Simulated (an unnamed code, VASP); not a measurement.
# Cross-check of CdS (CdS, zinc blende, strained to CdSe (110)) between VASP and the unnamed code, part 2 of 2

Aim: how closely do two programs agree when they are given the same cell, functional and k mesh? The cell is generated by rule, not measured, and may not be a known phase. Of the first pair: The structure shown is the start of the unnamed-code relaxation below; VASP solves that cell, so the two are compared at the walk's first step.

VASP 6.6.1 and the unnamed code.

So far: Starting point; the unnamed code: relaxation, PBE; VASP: single point, PBE, start cell, pair 1.

## (3) VASP: single point, PBE, start cell, pair 1 (continued)

Level of this step: VASP Kohn-Sham DFT of a periodic cell, PBE, VASP PAW PBE potentials, recommended; plane waves and PAW (Cd, S); invented cell (VASP).

Numbers of over 12 decimals in the logs are rounded to 6 here.

Parts of OUTCAR (step 3):

```text
 ion  position               nearest neighbor table
   1  0.000  0.000  0.000-   4 2.52   4 2.52   3 2.62   3 2.62
   2  0.500  0.500  0.500-   3 2.52   3 2.52   4 2.62   4 2.62
   3  0.500  0.750  0.000-   2 2.52   2 2.52   1 2.62   1 2.62
   4  0.000  0.250  0.500-   1 2.52   1 2.52   2 2.62   2 2.62

   2 primitive cells build up your supercell.

   2 primitive cells build up your supercell.

----------------------------------------------------------------------------------------

  volume of cell :      52.2297

  direct lattice vectors                    reciprocal lattice vectors
    -2.139705120 -3.026000000 -2.016668540    -0.233677059 -0.165234633  0.000000000
     2.139705120 -3.026000000  2.016668540     0.000000000 -0.165234633  0.247933654
    -2.139705120  3.026000000  2.016668540    -0.233677059  0.000000000  0.247933654

 Following reciprocal coordinates:
            Coordinates               Weight
  0.000000  0.000000  0.000000      1.000000
  0.125000  0.000000  0.000000      2.000000
  0.250000  0.000000  0.000000      2.000000
  0.375000  0.000000  0.000000      2.000000
  0.500000  0.000000  0.000000      1.000000
  0.000000  0.166667  0.000000      2.000000
  0.125000  0.166667  0.000000      4.000000
  0.250000  0.166667  0.000000      4.000000
  0.375000  0.166667  0.000000      4.000000
  0.500000  0.166667  0.000000      2.000000
[...]
band No.  band energies     occupation
      1     -10.9265      2.00000
      2     -10.9265      2.00000
      3      -6.5757      2.00000
      4      -6.5757      2.00000
      5      -6.5576      2.00000
      6      -6.5576      2.00000
      7      -6.4118      2.00000
      8      -6.4118      2.00000
      9      -6.2631      2.00000
     10      -6.2631      2.00000
     11      -6.2242      2.00000
     12      -6.2242      2.00000
     13      -1.7252      2.00000
     14      -1.7252      2.00000
     15      -0.1055      2.00000
     16      -0.1055      2.00000
     17       0.2211      2.00000
     18       0.2211      2.00000
     19       4.4143      0.00000
     20       4.4143      0.00000
     21       6.0683      0.00000
     22       6.0683      0.00000
     23       8.1724      0.00000
     24       8.1724      0.00000
     25       9.1041      0.00000
     26       9.1041      0.00000

 k-point    18 :       0.2500    0.5000    0.0000
  band No.  band energies     occupation
      1     -10.8873      2.00000
      2     -10.8873      2.00000
      3      -6.5832      2.00000
      4      -6.5832      2.00000
      5      -6.5819      2.00000
      6      -6.5819      2.00000
      7      -6.3047      2.00000
      8      -6.3047      2.00000
      9      -6.2273      2.00000
     10      -6.2273      2.00000
     11      -6.1857      2.00000
     12      -6.1857      2.00000
     13      -2.3585      2.00000
     14      -2.3585      2.00000
     15       0.0078      2.00000
     16       0.0078      2.00000
     17       0.2903      2.00000
     18       0.2903      2.00000
     19       4.3561      0.00000
     20       4.3561      0.00000
     21       6.7159      0.00000
     22       6.7159      0.00000
     23       7.9010      0.00000
     24       7.9010      0.00000
     25       8.7630      0.00000
     26       8.7630      0.00000

 k-point    19 :       0.3750    0.5000    0.0000
  band No.  band energies     occupation
      1     -10.8479      2.00000
      2     -10.8479      2.00000
      3      -6.5910      2.00000
      4      -6.5910      2.00000
      5      -6.5908      2.00000
      6      -6.5908      2.00000
      7      -6.2484      2.00000
      8      -6.2484      2.00000
      9      -6.2299      2.00000
     10      -6.2299      2.00000
     11      -6.0359      2.00000
     12      -6.0359      2.00000
     13      -2.9529      2.00000
     14      -2.9529      2.00000
     15       0.1444      2.00000
     16       0.1444      2.00000
     17       0.3613      2.00000
     18       0.3613      2.00000
     19       4.0583      0.00000
     20       4.0583      0.00000
     21       7.4319      0.00000
     22       7.4319      0.00000
     23       8.0284      0.00000
     24       8.0284      0.00000
     25       8.4437      0.00000
     26       8.4437      0.00000

 k-point    20 :       0.5000    0.5000    0.0000
  band No.  band energies     occupation
      1     -10.8315      2.00000
      2     -10.8315      2.00000
      3      -6.5944      2.00000
      4      -6.5944      2.00000
      5      -6.5927      2.00000
      6      -6.5927      2.00000
      7      -6.2318      2.00000
      8      -6.2318      2.00000
      9      -6.2309      2.00000
     10      -6.2309      2.00000
     11      -5.9522      2.00000
     12      -5.9522      2.00000
     13      -3.1998      2.00000
     14      -3.1998      2.00000
     15       0.2087      2.00000
     16       0.2087      2.00000
     17       0.3914      2.00000
     18       0.3914      2.00000
     19       3.9038      0.00000
     20       3.9038      0.00000
     21       7.7760      0.00000
     22       7.7760      0.00000
     23       8.0648      0.00000
     24       8.0648      0.00000
     25       8.3172      0.00000
     26       8.3172      0.00000

 [... further k-points ...]

------------------------ aborting loop because EDIFF is reached ----------------------------------------

  FORCE on cell =-STRESS in cart. coord.  units (eV):
  Direction    XX          YY          ZZ          XY          YZ          ZX
  --------------------------------------------------------------------------------------
  augment    29.92724    29.97839    29.68385    -0.00000     0.00000     0.00000
  -------------------------------------------------------------------------------------
  Total       -1.4456254     -0.0767804      2.1279647      0.0000000      0.0000000      0.0000000
  in kB      -22.1727217     -1.1776426     32.6383088      0.0000000      0.0000000      0.0000000
  external PRESSURE =       3.0959815 kB  Pullay stress =       0.0000000 kB

 VOLUME and BASIS-vectors are now :
 -----------------------------------------------------------------------------
  energy-cutoff  :      520.00
  volume of cell :      104.46
      direct lattice vectors                 reciprocal lattice vectors
     4.279410240  0.000000000  0.000000000     0.233677059  0.000000000  0.000000000
     0.000000000  6.052000000  0.000000000     0.000000000  0.165234633  0.000000000
     0.000000000  0.000000000  4.033337080     0.000000000  0.000000000  0.247933654

 POSITION                                       TOTAL-FORCE (eV/Angst)
 -----------------------------------------------------------------------------------
      0.00000      0.00000      0.00000        -0.000000     -0.326231      0.000000
      2.13971      3.02600      2.01667        -0.000000     -0.326231     -0.000000
      2.13971      4.53900      0.00000         0.000000      0.326231      0.000000
      0.00000      1.51300      2.01667         0.000000      0.326231      0.000000
 -----------------------------------------------------------------------------------
    total drift:                                0.000000      0.000000     -0.000000

  FREE ENERGIE OF THE ION-ELECTRON SYSTEM (eV)
  ---------------------------------------------------
  free  energy   TOTEN  =       -12.2385432515 eV

  energy  without entropy=      -12.2385432515  energy(sigma->0) =      -12.23854325

[... 4 further parts left out ...]
```

The run ends at a pressure of 0.31 GPa, with forces up to 0.33 eV/Å.

## (4) Comparison

Known differences besides the potentials themselves: fixed occupations in the unnamed code, narrow Gaussian smearing in VASP; the data sets hold 52 valence electrons in the unnamed code (on its default PAW (the set named soft_2) files) and 36 in VASP; the cutoff is 420 eV in the unnamed code and 520 eV in VASP. Total energies have different zeros and are not compared.

Forces (eV/Å; atoms numbered as in POSCAR):

```
atom       unnamed x, y, z          VASP x, y, z
 Cd1  0.000, -0.313, 0.000  0.000, -0.326, 0.000
 Cd2  0.000, -0.313, 0.000  0.000, -0.326, 0.000
  S3   0.000, 0.313, 0.000   0.000, 0.326, 0.000
  S4   0.000, 0.313, 0.000   0.000, 0.326, 0.000
```

The forces differ by 7.9 meV/Å r.m.s., which is 4.2 % of the r.m.s. force of 0.188 eV/Å (both taken over all components).

## (5) the unnamed code: relaxation, PBE

This run makes the geometry at which the two programs are then compared. The cell compared in this pair holds 106.52 Å³, against 104.46 Å³ for the pair before.

The structure compared here is the end of the unnamed-code relaxation.

This is the run of step 2 again, met here at its other cell.

## (6) VASP: single point, PBE, cell relaxed in part, pair 2

The same cell, functional and mesh now go to VASP, with its own data sets.

File INCAR:

```
PREC = Accurate ; ENCUT = 520
EDIFF = 1E-6 ; ISMEAR = 0
SIGMA = 0.01 ; LREAL = False
LASPH = True ; NELM = 100
ALGO = Normal ; ISIF = 2
LWAVE = False ; LCHARG = False
GGA = PE ; NBANDS = 26
```

File POSCAR:

```
CdS
1.0
    4.2794102397      0.0000000000      0.0000000000
    0.0000000000      6.0520000000      0.0000000000
    0.0000000000      0.0000000000      4.1128699982
Cd S
2 2
Direct
    0.0000000000     -0.0037178384      0.0000000000
    0.5000000000      0.4962821616      0.5000000000
    0.5000000000      0.7537178384      0.0000000000
    0.0000000000      0.2537178384      0.5000000000
```

File KPOINTS:

```
regular mesh
0
Gamma
  8 6 8
```

PAW data sets: Cd and S (PBE family, release 64).

Run with:

```console
> mpirun -np 1 vasp_std > vasp.out
```

Output:

```text
[... set-up lines as in an earlier step ...]
 entering main loop
N       E                     dE             d eps       ncg     rms          rms(c)
DAV:   1     0.245476288718E+03    0.24548E+03   -0.17503E+04  5224   0.126E+03
DAV:   2     0.661746317414E+00   -0.24481E+03   -0.23595E+03  5722   0.315E+02
DAV:   3    -0.132471312899E+02   -0.13909E+02   -0.13821E+02  6236   0.748E+01
DAV:   4    -0.133954161835E+02   -0.14828E+00   -0.14814E+00  5854   0.744E+00
[...]
DAV:  12    -0.122747784482E+02   -0.80996E-06   -0.96726E-05  5466   0.645E-02    0.139E-02
DAV:  13    -0.122747787872E+02   -0.33895E-06   -0.10036E-05  5962   0.195E-02    0.833E-03
DAV:  14    -0.122747795190E+02   -0.73180E-06   -0.11193E-06  4446   0.596E-03
   1 F= -.12274780E+02 E0= -.12274780E+02  d E =-.149035E-34
```

Hardware: 1 MPI rank of an x86-64 processor (model not recorded), shared host.

From OUTCAR (step 6):

```text
 POSITION                                       TOTAL-FORCE (eV/Angst)
 -----------------------------------------------------------------------------------
      0.00000      6.02950      0.00000        -0.000000     -0.004295      0.000000
      2.13971      3.00350      2.05643         0.000000     -0.004295      0.000000
      2.13971      4.56150      0.00000        -0.000000      0.004295     -0.000000
      0.00000      1.53550      2.05643        -0.000000      0.004295     -0.000000
 -----------------------------------------------------------------------------------
    total drift:                                0.000000     -0.000658     -0.000002

  FREE ENERGIE OF THE ION-ELECTRON SYSTEM (eV)
  ---------------------------------------------------
  free  energy   TOTEN  =       -12.2747795190 eV

  energy  without entropy=      -12.2747795190  energy(sigma->0) =      -12.27477952
```

The run ends at a pressure of -0.94 GPa, with forces up to 0.0043 eV/Å.

## (7) Side by side

What differs besides the data sets and the points named for the pairs above, as far as they apply: the data sets hold 52 valence electrons in the unnamed code (on its default PAW (the set named soft_2) files) and 36 in VASP; the unnamed code's pressure holds a Pulay correction, VASP's none. Total energies have different zeros and are not compared.

Both answers:

```
              quantity  unnamed  VASP  difference
        pressure (GPa)   -1.21  -0.94       -0.26
gap on the k mesh (eV)   0.885  0.885       0.000
```

The largest component of a force difference here is 4 meV/Å. A gap on the mesh is an upper bound, since the band edges may lie between its points.

## (8) Outcome

- r.m.s. force difference (single point, PBE, start cell, pair 1): 7.9 meV/Å
- difference in gap on the k mesh (single point, PBE, cell relaxed in part, pair 2): -4.5e-4 eV

The r.m.s. force difference is 7.9 meV/Å (single point, PBE, start cell, pair 1), within the 12 meV/Å picked in this series as the mark of a large difference. The data sets hold unlike numbers of valence electrons (52 in the unnamed code and 36 in VASP), so part of the differences may come from the potentials. Such differences can come from data sets, numerical settings and the points named under the comparisons, not from the functional's error against experiment.

[Lines on the potential files, build, host, timing and source positions are cut from VASP's logs without a mark.]

[Logs are printed without paths, hosts, clocks, repeated set-up lines and the standing remarks that a program may print on its own settings, such as how far it seeks lower states.]

[Hosts, paths, dates, database ids (printed as entryN), source tags and the programs' standing remarks are cut or masked in the printed files.]

[VASP runs that did not converge can be left out without a line of their own.]
